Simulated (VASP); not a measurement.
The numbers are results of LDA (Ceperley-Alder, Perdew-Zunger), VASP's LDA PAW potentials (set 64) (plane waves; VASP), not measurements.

VASP input:

File POSCAR:
```
Li atom
1
   12.0000000000     0.0000000000     0.0000000000
    0.0000000000    12.5000000000     0.0000000000
    0.0000000000     0.0000000000    13.0000000000
Li
1
Direct
  0.0000000000   0.0000000000   0.0000000000
```

**KPOINTS**
```
Automatic
0
Gamma
1 1 1
```

### INCAR
```
# general
SYSTEM =Li atom
PREC   =Normal
ENCUT  =520
LREAL  =.FALSE.
LASPH  =.TRUE.
ISYM   =0

# electronic loop
EDIFF  =1E-6
NELM   =200
ALGO   =All

# smearing
ISMEAR =0
SIGMA  =0.01

# spin
ISPIN  =2
MAGMOM =1
NUPDOWN=1

# output
LWAVE  =.FALSE.
LCHARG =.FALSE.
LORBIT =10
```

POTCAR, in this order: Li_sv (LDA.64 set). Program: vasp_gam. Read from the step before: WAVECAR.

The run wrote:

File OSZICAR:
```
       N       E                     dE             d eps       ncg     rms           ort
SDA:   1    -0.235625190406E+00   -0.23563E+00    0.00000E+00     6   0.111E-07   0.000E+00
CGA:   2    -0.235625195199E+00   -0.47925E-08   -0.46264E-08     6   0.147E-08   0.600E-09
   1 F= -.23562520E+00 E0= -.23562520E+00  d E =-.325680E-23  mag=     1.0000
```

### OUTCAR
```
------------------------ aborting loop because EDIFF is reached ----------------------------------------
  FORCE on cell =-STRESS in cart. coord.  units (eV):
  Direction    XX          YY          ZZ          XY          YZ          ZX
  --------------------------------------------------------------------------------------
  Total       -0.0326919     -0.0293390     -0.0266523     -0.0000001     -0.0000000      0.0000000
  in kB       -0.0268606     -0.0241058     -0.0218983     -0.0000001     -0.0000000      0.0000000
  external PRESSURE =      -0.0242883 kB  Pullay stress =       0.0000000 kB
  volume of cell :     1950.00
      direct lattice vectors                 reciprocal lattice vectors
    12.000000000  0.000000000  0.000000000     0.083333333  0.000000000  0.000000000
     0.000000000 12.500000000  0.000000000     0.000000000  0.080000000  0.000000000
     0.000000000  0.000000000 13.000000000     0.000000000  0.000000000  0.076923077
 POSITION                                       TOTAL-FORCE (eV/Angst)
 -----------------------------------------------------------------------------------
      0.00000      0.00000      0.00000        -0.000001      0.000002     -0.000001
 -----------------------------------------------------------------------------------
    total drift:                               -0.000001      0.000002     -0.000001
  FREE ENERGIE OF THE ION-ELECTRON SYSTEM (eV)
  ---------------------------------------------------
  free  energy   TOTEN  =        -0.2356251952 eV

  energy  without entropy=       -0.2356251952  energy(sigma->0) =       -0.23562520

 total charge

# of ion       s       p       d       tot
------------------------------------------
    1        2.036   0.000   0.000   2.036

 magnetization (x)

# of ion       s       p       d       tot
------------------------------------------
    1        0.057   0.000   0.000   0.057
```
(Selected blocks of OUTCAR.)

The atom is in its ground configuration, 1s² 2s¹, with one unpaired electron.

The cell is a free atom in a box.
